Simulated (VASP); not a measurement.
# KLuTeS: structure and properties in VASP

What structure does KLuTeS take at this level, and what are its properties? The steps: rough relaxation of the start cell, full relaxation (LDA), density, ELF and potential (LDA), band structure (LDA), density of states (LDA), volume scan with LDA, fit for LDA, elastic tensor by finite strains (LDA) and ionic relaxation at fixed cell (LDA), changed input. The cell is invented: it takes the structure of a Materials Project entry for LuCuS2 (space group 156 there), with some of its atoms replaced by other elements, volume scaled by an estimate. It may not be a known or stable phase.

Program: VASP 6.6.1. Level of theory: LDA, 4f electrons in the core; plane waves and PAW (Lu_3, Te, K_sv, S); invented cell. Results are calculated unless marked as measured.

Report form: the programs' logs are mostly left out.

## Step 1: Starting point

Before any relaxation, the start is as follows. The structure is trigonal, space group P3m1 (No. 156). The conventional cell has a = 4.325 Å, b = 4.325 Å, c = 6.850 Å, α = 90.00°, β = 90.00°, γ = 120.00°. Nearest to Lu lie 3 S at 2.95 Å and 3 Te at 3.09 Å. Nearest to Te lie 3 K at 2.65 Å and 3 Lu at 3.09 Å. Nearest to K lie 1 S at 2.57 Å and 3 Te at 2.65 Å. Nearest to S lie 1 K at 2.57 Å and 3 Lu at 2.95 Å. It derives from LuCuS2. it takes the structure of a Materials Project entry for LuCuS2 (space group 156 there), with some of its atoms replaced by other elements, volume scaled by an estimate. Farther neighbours and most contacts between anions are not listed.

Structure file:

```xyz
4
Lattice="4.3250 0.0000 0.0000 -2.1625 3.7456 0.0000 0.0000 0.0000 6.8499" Properties=species:S:1:pos:R:3 pbc="T T T"
Lu    0.0000    2.4971    0.0196
Te    0.0000    0.0000    1.8428
K     2.1625    1.2485    2.7241
S     2.1625    1.2485    5.2979
```

## Step 2: Rough relaxation of the start cell

The start is only an estimate, so a cheap relaxation brings it near a minimum before any careful run. LDA, the lowest rung, knows the local density alone.

INCAR reads:

```
SYSTEM = KLuTeS
PREC = Normal
ENCUT = 400
EDIFF = 1E-05
NELM = 60
ISMEAR = -1
SIGMA = 0.05
LREAL = .FALSE.
ALGO = Fast
GGA = CA
NBANDS = 21
LORBIT = 11
LWAVE = .FALSE.
LCHARG = .FALSE.
KPAR = 2
IBRION = 2
NSW = 40
ISIF = 3
EDIFFG = -0.04
```

POSCAR reads:

```
KLuTeS
1.0
    4.3250440000      0.0000000000      0.0000000000
   -2.1625220000      3.7455980000      0.0000000000
    0.0000000000      0.0000000000      6.8499220000
Lu Te K S
1 1 1 1
Direct
    0.3333333300      0.6666666700      0.0028656000
    0.0000000000      0.0000000000      0.2690279400
    0.6666666700      0.3333333300      0.3976766000
    0.6666666700      0.3333333300      0.7734298600
```

KPOINTS reads:

```
Automatic mesh
0
Gamma
4 4 3
0 0 0
```

Potentials, in the order of the species: Lu_3, Te, K_sv and S (PBE family, release 64).

Run with:

```console
> mpirun -np 2 vasp_std
```

It took 46 s on 2 MPI ranks of Intel Xeon 6975P-C (Granite Rapids), shared host; peak memory 0.32 GiB; 88 s of CPU time.

The data set Lu_3 holds the 4f electrons frozen in the core, so no f bands or f moments appear. The gap is read on the k-mesh alone, so it is an upper bound where the band edges lie off the mesh. This relaxation is a rough one on cheap settings, only to bring the start near its minimum. The PAW data sets were made with PBE, a small mismatch for LDA. After so large a change of volume the plane waves of the start cell no longer fit, so the final stress carries a basis-set error. The run keeps the 6 symmetry operations of its start, so it cannot find a distortion of lower symmetry.

Relaxation path:

| step | energy less that of the first step (eV) | largest force (eV/Å) | pressure (GPa) | volume (Å³) |
| --- | --- | --- | --- | --- |
| 1 | 0.0000 | 3.7604 | 6.88 | 110.97 |
| 2 | -1.5168 | 2.2769 | -2.94 | 131.19 |
| 3 | -1.6140 | 1.9991 | -4.49 | 137.32 |
| 4 | -2.6310 | 1.3087 | -2.09 | 127.58 |
| 5 | -2.9136 | 0.7964 | 0.98 | 121.01 |
| 6 | -2.9159 | 0.8468 | 1.39 | 120.31 |
| 7 | -3.0980 | 0.9229 | 0.34 | 123.67 |
| 8 | -3.1497 | 0.9623 | -0.25 | 126.10 |
| 9 | -3.2319 | 0.5774 | -0.42 | 125.09 |
| 10 | -3.2712 | 0.2365 | -0.58 | 124.11 |
| 11 | -3.2751 | 0.4024 | -0.64 | 123.68 |
| 12 | -3.2889 | 0.1899 | 0.65 | 119.38 |
| 13 | -3.2899 | 0.1948 | 0.41 | 120.18 |
| 14 | -3.2944 | 0.1833 | -0.22 | 120.98 |
| 15 | -3.2949 | 0.1120 | -0.12 | 120.78 |
| 16 | -3.2964 | 0.0571 | 0.11 | 120.32 |
| 17 | -3.2964 | 0.0467 | 0.09 | 120.24 |
| 18 | -3.2964 | 0.0497 | 0.10 | 120.20 |
| 19 | -3.2964 | 0.0459 | 0.19 | 120.23 |
| 20 | -3.2961 | 0.0589 | -0.13 | 120.95 |
| 21 | -3.2966 | 0.0311 | 0.03 | 120.49 |

| cell as run | before | after | change |
| --- | --- | --- | --- |
| a (Å) | 4.325 | 4.129 | -4.5 % |
| b (Å) | 4.325 | 4.129 | -4.5 % |
| c (Å) | 6.850 | 8.161 | +19.1 % |
| volume (Å³/atom) | 27.74 | 30.12 | +8.6 % |

The atoms that moved most (Å, as changes of fractional coordinates times the final cell):

| atom | dx | dy | dz | length |
| --- | --- | --- | --- | --- |
| Te2 | 0.000 | 0.000 | -0.642 | 0.642 |
| K3 | 0.000 | 0.000 | 0.518 | 0.518 |
| S4 | 0.000 | 0.000 | 0.412 | 0.412 |
| Lu1 | 0.000 | 0.000 | -0.288 | 0.288 |

Final coordinates:

```xyz
4
Lattice="4.1290 0.0000 0.0000 -2.0645 3.5758 0.0000 0.0000 0.0000 8.1609" Properties=species:S:1:pos:R:3 pbc="T T T"
Lu    0.0000    2.3839   -0.2644
Te    0.0000    0.0000    1.5531
K     2.0645    1.1919    3.7638
S     2.0645    1.1919    6.7236
```

A gap read on the k-mesh alone can miss the band edges.

This step gave:

- electrons: 30
- bands: 21
- irreducible k-points: 9
- symmetry operations: 6
- free energy (TOTEN): -20.82 eV
- Fermi energy: 3.485 eV
- pressure: 0.03330 GPa
- metallic: no
- valence top at k: 0, 0, 0.3333
- conduction bottom at k: 0, 0, 0
- least direct gap at k: 0, 0, 0
- SCF cycles over all ionic steps: 302
- gap on the k-mesh: 1.292 eV
- least direct gap on the k-mesh: 1.320 eV

It ends with a largest force of 0.031 eV/Å and a pressure of 0.03 GPa.

## Step 3: Full relaxation (LDA)

Properties are meant for the cell that this level of theory prefers, so cell and atoms are relaxed first (ISIF = 3) until forces and stress are small; EDIFFG sets the threshold.

INCAR reads:

```
SYSTEM = KLuTeS
PREC = Accurate
ENCUT = 400
EDIFF = 1E-06
NELM = 100
ISMEAR = -1
SIGMA = 0.05
LREAL = .FALSE.
ALGO = Normal
GGA = CA
NBANDS = 21
LORBIT = 11
LWAVE = .FALSE.
LCHARG = .FALSE.
KPAR = 2
IBRION = 2
NSW = 60
ISIF = 3
EDIFFG = -0.01
```

POSCAR reads:

```
KLuTeS
1.0
    4.1290316779      0.0000000000      0.0000000000
   -2.0645158389      3.5758463451      0.0000000000
    0.0000000000      0.0000000000      8.1608710156
Lu Te K S
1 1 1 1
Direct
    0.3333333300      0.6666666700      0.9676033532
    0.0000000000      0.0000000000      0.1903155856
    0.6666666700      0.3333333300      0.4611970920
    0.6666666700      0.3333333300      0.8238839692
```

KPOINTS reads:

```
Automatic mesh
0
Gamma
6 6 3
0 0 0
```

Run with:

```console
> mpirun -np 2 vasp_std
```

It took 36 s on 2 MPI ranks; peak memory 0.4 GiB; 68 s of CPU time.

Relaxation path:

| step | energy less that of the first step (eV) | largest force (eV/Å) | pressure (GPa) | volume (Å³) |
| --- | --- | --- | --- | --- |
| 1 | 0.0000 | 0.0262 | -0.06 | 120.49 |
| 2 | -0.0010 | 0.0172 | 0.02 | 120.28 |
| 3 | -0.0013 | 0.0375 | 0.10 | 120.11 |
| 4 | -0.0014 | 0.0126 | -0.04 | 120.42 |
| 5 | -0.0014 | 0.0163 | -0.02 | 120.35 |
| 6 | -0.0014 | 0.0195 | -0.03 | 120.34 |
| 7 | -0.0014 | 0.0274 | 0.04 | 120.23 |
| 8 | -0.0014 | 0.0187 | 0.01 | 120.33 |
| 9 | -0.0014 | 0.0154 | 0.01 | 120.34 |
| 10 | -0.0014 | 0.0116 | -0.01 | 120.35 |
| 11 | -0.0014 | 0.0067 | -0.02 | 120.36 |

| conventional cell, symmetrised | before | after | change |
| --- | --- | --- | --- |
| a (Å) | 4.129 | 4.115 | -0.3 % |
| b (Å) | 4.129 | 4.115 | -0.3 % |
| c (Å) | 8.161 | 8.208 | +0.6 % |
| volume (Å³/atom) | 30.12 | 30.09 | -0.1 % |

Final coordinates:

```
Lu Te K S
1.0
     4.11481    0.00000    0.00000
    -2.05741    3.56353    0.00000
     0.00000    0.00000    8.20799
Lu Te K S
1 1 1 1
Cartesian
  0.0000 2.3757 7.9450
  0.0000 0.0000 1.5590
  2.0574 1.1878 3.7877
  2.0574 1.1878 6.7605
```

Numbers from this step:

```yaml
irreducible_k_points: 17
free_energy_toten: -20.88 eV
fermi_energy: 3.489 eV
pressure: -0.01828 GPa
scf_cycles_over_all_ionic_steps: 61
gap_on_the_k_mesh: 1.247 eV
least_direct_gap_on_the_k_mesh: 1.275 eV
```

It ends with a largest force of 0.007 eV/Å and a pressure of -0.02 GPa.

## Step 4: Density, ELF and potential (LDA)

A single point on the relaxed cell gives a clean self-consistent state, with density, ELF and potential written out.

Edit INCAR of step 3 so:

```diff
@@ -13,7 +13,5 @@
 LWAVE = .FALSE.
-LCHARG = .FALSE.
-KPAR = 2
-IBRION = 2
-NSW = 60
-ISIF = 3
-EDIFFG = -0.01
+LCHARG = .TRUE.
+ISIF = 2
+LELF = .TRUE.
+LVHAR = .TRUE.
```

POSCAR reads:

```
KLuTeS
1.0
    4.1148137794      0.0000000000      0.0000000000
   -2.0574068896      3.5635332836      0.0000000000
    0.0000000000      0.0000000000      8.2079933304
Lu Te K S
1 1 1 1
Direct
    0.3333333300      0.6666666700      0.9679567233
    0.0000000000      0.0000000000      0.1899317231
    0.6666666700      0.3333333300      0.4614612362
    0.6666666700      0.3333333300      0.8236503174
```

KPOINTS is that of step 3.

Run with:

```console
> mpirun -np 2 vasp_std
```

Elapsed: 9.6 s, on 2 MPI ranks; peak memory 0.31 GiB.

Numbers from this step:

```
SCF cycles : 14
bands      : 22
pressure   : -0.01605 GPa
```

Valence electrons inside each PAW sphere by angular momentum. Sphere charges, by row:

| atom | s (e) | p (e) | d (e) | tot (e) |
| --- | --- | --- | --- | --- |
| Lu1 | 0.362 | 6.598 | 0.997 | 7.957 |
| Te2 | 1.351 | 2.173 | 0.013 | 3.538 |
| K3 | 1.964 | 5.518 | 0.047 | 7.528 |
| S4 | 1.312 | 2.432 | 0 | 3.744 |

Valence density in the ac plane at fractional y = 0.333, with atoms of K and S within 0.2 Å of it. It is the smooth field of the valence electrons, not physical close to the nuclei.

Ten steps, logarithmic in the rise over the least value, from '_' (0.0 e/Å³) to '@' (4.6 e/Å³), each cell a mean:
```
::::----::::----======----::
::::::::::--==++******++==--
--::::::::--++**********++==
--::....::==++****--++****==
--......::--++****==++****==
::......::--++**********++==
....____..::--==++**++++==::
..________..::--======--::..
____________..::::--::::....
____________..--======--::..
__________..--++######**==::
..________::++##@@@@@@%%++--
..______..::**%%@@@@@@@@**==
....____..::++##@@@@@@%%**--
..........::==**##%%%%**==::
::::::::::::::--==++++==::::
::------::::::..::::::....::
----------::::..........::::
--======----::..........::--
--========--::..........::--
--======----::..........::--
----====----::..........::::
----------::::..........::::
::------::::::::::::::::::::
```
Columns run along a (4.1 Å), rows up along c (8.2 Å). Atoms in or near the plane, at fractional coordinates: K at (0.67, 0.46), S at (0.67, 0.82).

Electrostatic potential energy in the ac plane at fractional y = 0.333, with atoms of K and S within 0.2 Å of it. With pseudopotentials it is smooth inside the atoms' cores, unlike the true potential.

Values in eV, 24 rows by 14 columns, each cell a mean:
```
 -3  -5  -7  -6  -4  -1   0   1   0   0   0   1   1   0
 -2  -4  -6  -5  -3  -1  -1  -4 -12 -18 -14  -6  -1  -1
 -1  -2  -3  -2  -1  -1  -4 -19 -47 -52 -49 -31  -6  -1
  1   0   0   0   1   0  -9 -41 -56 -56 -56 -53 -14  -2
  2   2   2   2   2   0  -8 -39 -56 -56 -56 -52 -13  -1
  3   3   3   3   3   2  -3 -16 -43 -50 -46 -27  -4   1
  3   3   3   3   3   3   1  -2  -9 -14 -11  -5   0   2
  3   3   3   3   3   3   2   1   0  -1   0   1   2   3
  2   2   2   2   2   2   2   1   0   0   0   1   1   2
  1   2   2   2   1   1   0  -2  -4  -5  -5  -3  -1   0
  0   1   1   1   0  -1  -4  -7 -11 -12 -11  -9  -5  -2
 -1   1   1   1   0  -2  -7 -11 -16 -18 -17 -13  -8  -4
 -1   1   1   1   0  -3  -9 -14 -19 -22 -20 -16 -10  -5
  0   1   1   1   0  -2  -8 -12 -17 -20 -18 -14  -9  -4
  1   2   2   2   1   0  -4  -9 -12 -14 -13 -10  -5  -2
  1   2   2   2   2   1  -1  -3  -6  -7  -6  -4  -1   0
  1   1   1   1   1   2   1   1   0   0   0   0   1   2
  1  -1  -1  -1   0   1   2   2   2   2   2   2   2   2
 -1  -2  -3  -3  -1   1   2   3   3   3   3   3   3   2
 -1  -3  -3  -3  -1   1   3   3   4   4   4   3   3   2
  0  -2  -3  -3  -1   1   3   3   4   4   4   4   3   2
  0  -1  -2  -2  -1   1   2   3   4   4   4   3   3   1
 -1  -2  -3  -3  -1   0   2   3   3   4   3   3   2   1
 -2  -4  -6  -5  -3  -1   1   2   3   3   3   3   2   0
```
Columns run along a (4.1 Å; values clipped at the 3rd and 97th percentile), rows up along c (8.2 Å). Atoms in or near the plane, at fractional coordinates: K at (0.67, 0.46), S at (0.67, 0.82).

ELF in the ac plane at fractional y = 0.333, with atoms of K and S within 0.2 Å of it. It is the smooth field of the valence electrons, not physical close to the nuclei.

Ten even steps from '0' (0.01) to '9' (0.88), each cell a mean:
```
00100146787742
10001379999985
31002699878998
51004899635899
62015899746899
62015799999998
41004689999987
21002467777765
00000011111110
00000012343210
00000147888852
00000389878985
00000389746896
00100279867984
02430047999851
25763113676410
68886410010002
88998631000025
89998742000146
89999852000147
89998742000136
67776531000024
33333211011112
11111112333211
```
Columns run along a (4.1 Å), rows up along c (8.2 Å). Atoms in or near the plane, at fractional coordinates: K at (0.67, 0.46), S at (0.67, 0.82).

In this run the pressure is -0.02 GPa, small enough to go on.

## Step 5: Band structure (LDA)

Levels along the symmetry lines show where the bands peak and cross; KPOINTS_OPT computes them in the converged potential.

INCAR reads:

```
SYSTEM = KLuTeS
PREC = Accurate
ENCUT = 400
EDIFF = 1E-06
NELM = 100
ISMEAR = -1
SIGMA = 0.05
LREAL = .FALSE.
ALGO = Normal
GGA = CA
NBANDS = 29
LORBIT = 11
LWAVE = .FALSE.
LCHARG = .FALSE.
KPAR = 2
```

POSCAR is that of step 4.

KPOINTS is that of step 4.

KPOINTS_OPT reads:

```
Line mode
16
Line-mode
Reciprocal
  0.00000000   0.00000000   0.00000000 GAMMA
  0.50000000   0.00000000   0.00000000 M

  0.50000000   0.00000000   0.00000000 M
  0.33333333   0.33333333   0.00000000 K

  0.33333333   0.33333333   0.00000000 K
  0.00000000   0.00000000   0.00000000 GAMMA

  0.00000000   0.00000000   0.00000000 GAMMA
  0.00000000   0.00000000   0.50000000 A

  0.00000000   0.00000000   0.50000000 A
  0.50000000   0.00000000   0.50000000 L

  0.50000000   0.00000000   0.50000000 L
  0.33333333   0.33333333   0.50000000 H

  0.33333333   0.33333333   0.50000000 H
  0.00000000   0.00000000   0.50000000 A

  0.50000000   0.00000000   0.50000000 L
  0.50000000   0.00000000   0.00000000 M

  0.33333333   0.33333333   0.00000000 K
  0.33333333   0.33333333   0.50000000 H
```

Run with:

```console
> mpirun -np 2 vasp_std
```

Elapsed: 61 s, on 2 MPI ranks; peak memory 0.42 GiB; 2 min of CPU time.

Spin-orbit coupling is off here; with elements this heavy it splits and shifts levels by tenths of an eV or more.

This step gave:

* bands: 29
* pressure: -0.01569 GPa
* least gap on mesh and path: 1.237 eV
* least direct gap on mesh and path: 1.275 eV
* valence top at k: 0, 0, 0.5

The electronic bands at the labelled points (eV, zero at the valence-band top; v1 is the highest filled band, c1 the lowest empty one):

| point | v4 | v3 | v2 | v1 | c1 | c2 | c3 | c4 |
| --- | --- | --- | --- | --- | --- | --- | --- | --- |
| Γ | -2.75 | -1.40 | -0.04 | -0.04 | 1.24 | 2.50 | 2.50 | 2.84 |
| 0.47 of the way | -2.63 | -2.07 | -1.13 | -0.66 | 1.87 | 2.29 | 3.30 | 3.39 |
| M | -2.54 | -2.43 | -1.82 | -1.07 | 1.48 | 2.95 | 3.49 | 4.10 |
| 0.47 of the way | -2.77 | -2.33 | -1.92 | -1.63 | 1.98 | 2.91 | 3.66 | 3.93 |
| K | -3.09 | -2.22 | -2.12 | -1.98 | 2.32 | 2.82 | 3.87 | 4.04 |
| 0.47 of the way | -2.68 | -2.50 | -1.28 | -1.21 | 2.25 | 2.51 | 3.10 | 3.69 |
| Γ | -2.75 | -1.40 | -0.04 | -0.04 | 1.24 | 2.50 | 2.50 | 2.84 |
| 0.53 of the way | -2.76 | -1.78 | -0.02 | -0.02 | 1.75 | 2.50 | 2.50 | 2.82 |
| A | -2.76 | -2.10 | 0.00 | 0.00 | 2.20 | 2.50 | 2.50 | 2.97 |
| 0.47 of the way | -2.64 | -1.99 | -1.32 | -0.64 | 1.61 | 2.50 | 3.28 | 3.80 |
| L | -2.53 | -2.26 | -1.76 | -1.09 | 1.60 | 2.71 | 3.00 | 4.10 |
| 0.47 of the way | -2.81 | -2.25 | -1.80 | -1.55 | 2.05 | 3.00 | 3.07 | 3.91 |
| H | -3.31 | -2.17 | -1.98 | -1.78 | 2.48 | 2.96 | 3.51 | 3.75 |
| 0.47 of the way | -2.71 | -2.31 | -1.32 | -1.19 | 1.74 | 2.81 | 3.15 | 3.94 |
| A | -2.76 | -2.10 | 0.00 | 0.00 | 2.20 | 2.50 | 2.50 | 2.97 |
| jump to L | -2.53 | -2.26 | -1.76 | -1.09 | 1.60 | 2.71 | 3.00 | 4.10 |
| 0.47 of the way | -2.54 | -2.32 | -1.79 | -1.08 | 1.54 | 2.87 | 3.09 | 4.10 |
| M | -2.54 | -2.43 | -1.82 | -1.07 | 1.48 | 2.95 | 3.49 | 4.10 |
| jump to K | -3.09 | -2.22 | -2.12 | -1.98 | 2.32 | 2.82 | 3.87 | 4.04 |
| 0.53 of the way | -3.23 | -2.19 | -1.98 | -1.92 | 2.40 | 2.89 | 3.66 | 3.89 |
| H | -3.31 | -2.17 | -1.98 | -1.78 | 2.48 | 2.96 | 3.51 | 3.75 |

Of the projections kept (Lu, Te, K, S), the largest for each band there; the rest of the weight can lie on other orbitals:

| point | v4 | v3 | v2 | v1 | c1 | c2 | c3 | c4 |
| --- | --- | --- | --- | --- | --- | --- | --- | --- |
| Γ | S 0.58 | Te 0.44 | Te 0.74 | Te 0.74 | K 0.30 | Lu 0.96 | Lu 0.96 | Lu 0.83 |
| M | S 0.66 | S 0.64 | Te 0.63 | Te 0.71 | Lu 0.79 | Lu 0.78 | K 0.47 | Lu 0.99 |
| K | Te 0.37 | Te 0.45 | S 0.55 | Te 0.65 | Lu 0.86 | Lu 0.78 | Lu 0.81 | Lu 0.59 |
| Γ | S 0.58 | Te 0.44 | Te 0.74 | Te 0.74 | K 0.30 | Lu 0.96 | Lu 0.96 | Lu 0.83 |
| A | S 0.58 | Te 0.47 | Te 0.74 | Te 0.74 | S 0.30 | Lu 0.96 | Lu 0.96 | Lu 0.76 |
| L | S 0.67 | S 0.47 | Te 0.57 | Te 0.72 | Lu 0.82 | K 0.48 | Lu 0.76 | Lu 0.99 |

The path finds the gap of the mesh within 0.02 eV, so the mesh comes close to both band edges.

## Step 6: Density of states (LDA)

A density of states needs more k-points than a total energy; ISMEAR = -5 takes tetrahedra, and LORBIT projects the states on the PAW spheres. The mesh is finer than in the run before.

Edit INCAR of step 5 so:

```diff
@@ -5,3 +5,3 @@
 NELM = 100
-ISMEAR = -1
+ISMEAR = -5
 SIGMA = 0.05
@@ -15 +15,2 @@
 KPAR = 2
+NEDOS = 2001
```

POSCAR is that of step 5.

KPOINTS reads:

```
Automatic mesh
0
Gamma
9 9 4
0 0 0
```

Run with:

```console
> mpirun -np 2 vasp_std
```

Run time: 24 s. Hardware: 2 MPI ranks; peak memory 0.47 GiB; 44 s of CPU time.

Numbers from this step:

```yaml
irreducible_k_points: 43
fermi_energy: 2.849 eV
pressure: -0.03635 GPa
gap_on_the_k_mesh: 1.242 eV
least_direct_gap_on_the_k_mesh: 1.279 eV
```

The density of states has structure finer than the step of the table below, so its rows give means over 0.5 eV, whole bins alone (the curve runs from -12.0 to 5.14 eV). Peaks (eV: height): total -3.28: 18.7, -2.65: 15.6, 4.19: 11.2, 4.75: 13.7; Lu d 3.86: 2.97, 4.19: 3.90, 4.75: 4.66, 5.10: 4.26; S p -3.80: 1.25, -3.28: 4.58, -2.65: 6.01, -2.35: 1.29; Te p -3.28: 1.94, -2.35: 1.49, -1.76: 1.5, -1.28: 1.41; Lu p -3.28: 1.59, -2.65: 0.714, -2.35: 0.290, 4.75: 0.490.

States under -12.0 eV and over 5.1 eV are left out. Density of states against energy, zero at the valence-band top; means over each step; 7 of 8 lines; values in states/eV/cell:

| energy (eV) | total | Lu d | S p | Te p | Lu p | K d | Te s |
| --- | --- | --- | --- | --- | --- | --- | --- |
| -11.0 | 0 | 0 | 0 | 0 | 0 | 0 | 0 |
| -10.5 | 1.29 | 0.0114 | 0.00114 | 0.00141 | 0.0278 | 3.7e-4 | 0.776 |
| -10.0 | 2.81 | 0.0449 | 0.00142 | 0.00315 | 0.0541 | 0.00189 | 1.84 |
| -9.5 | 0 | 0 | 0 | 0 | 0 | 0 | 0 |
| -9.0 | 0 | 0 | 0 | 0 | 0 | 0 | 0 |
| -8.5 | 0 | 0 | 0 | 0 | 0 | 0 | 0 |
| -8.0 | 0 | 0 | 0 | 0 | 0 | 0 | 0 |
| -7.5 | 0 | 0 | 0 | 0 | 0 | 0 | 0 |
| -7.0 | 0 | 0 | 0 | 0 | 0 | 0 | 0 |
| -6.5 | 0 | 0 | 0 | 0 | 0 | 0 | 0 |
| -6.0 | 0 | 0 | 0 | 0 | 0 | 0 | 0 |
| -5.5 | 0 | 0 | 0 | 0 | 0 | 0 | 0 |
| -5.0 | 0 | 0 | 0 | 0 | 0 | 0 | 0 |
| -4.5 | 0.468 | 0.0213 | 0.0986 | 0.0423 | 0.00346 | 5.2e-4 | 0.00284 |
| -4.0 | 3.23 | 0.152 | 0.728 | 0.292 | 0.0369 | 0.00453 | 0.0342 |
| -3.5 | 2.83 | 0.176 | 0.687 | 0.290 | 0.222 | 0.00678 | 0.0157 |
| -3.0 | 2.88 | 0.261 | 0.852 | 0.214 | 0.210 | 0.00517 | 0.00605 |
| -2.5 | 5.79 | 0.706 | 1.66 | 0.640 | 0.261 | 0.0135 | 0.00595 |
| -2.0 | 2.00 | 0.133 | 0.230 | 0.543 | 0.0853 | 0.0104 | 0.00974 |
| -1.5 | 3.98 | 0.220 | 0.503 | 1.15 | 0.180 | 0.0280 | 0.00814 |
| -1.0 | 2.31 | 0.165 | 0.166 | 0.809 | 0.106 | 0.0160 | 0.00341 |
| -0.5 | 0.788 | 0.0628 | 0.0393 | 0.313 | 0.0301 | 0.00518 | 0.00134 |
| 0.0 | 0.182 | 0.00940 | 0.0123 | 0.0770 | 0.00704 | 0.00133 | 1.1e-4 |
| 0.5 | 0 | 0 | 0 | 0 | 0 | 0 | 0 |
| 1.0 | 0 | 0 | 0 | 0 | 0 | 0 | 0 |
| 1.5 | 1.12 | 0.331 | 0.0372 | 0.0186 | 0.0121 | 0.0236 | 0.00428 |
| 2.0 | 2.65 | 0.824 | 0.0829 | 0.0598 | 0.0302 | 0.0585 | 0.00857 |
| 2.5 | 2.29 | 0.831 | 0.0580 | 0.0405 | 0.0224 | 0.0480 | 0.0177 |
| 3.0 | 3.87 | 1.31 | 0.114 | 0.0875 | 0.0415 | 0.113 | 0.0153 |
| 3.5 | 3.34 | 1.26 | 0.0771 | 0.107 | 0.0307 | 0.139 | 0.0129 |
| 4.0 | 5.80 | 2.17 | 0.0638 | 0.0983 | 0.0770 | 0.371 | 0.0254 |
| 4.5 | 3.00 | 1.06 | 0.0574 | 0.0311 | 0.0918 | 0.196 | 0.0216 |

The gap on this mesh is 1.24 eV. In the top eV of the valence band the largest shares in the PAW spheres are Te p 39 %, Lu d 8 % and S p 5 %. The rest lies in smaller channels or between the spheres.

(Part 1 of 2 ends here.)

[Lines on the potential files, build, host, timing and source positions are cut from VASP's logs without a mark.]

[Logs are printed without paths, hosts, clocks, repeated set-up lines and the standing remarks that a program may print on its own settings, such as how far it seeks lower states.]

[Hosts, paths, dates, database ids (printed as entryN), source tags and the programs' standing remarks are cut or masked in the printed files.]

[A measured line is paired with the nearest computed mode of its activity, which favours agreement.]

[In band tables of VASP the shares of atoms and orbitals are scaled to a sum of 1 inside the atoms' spheres.]
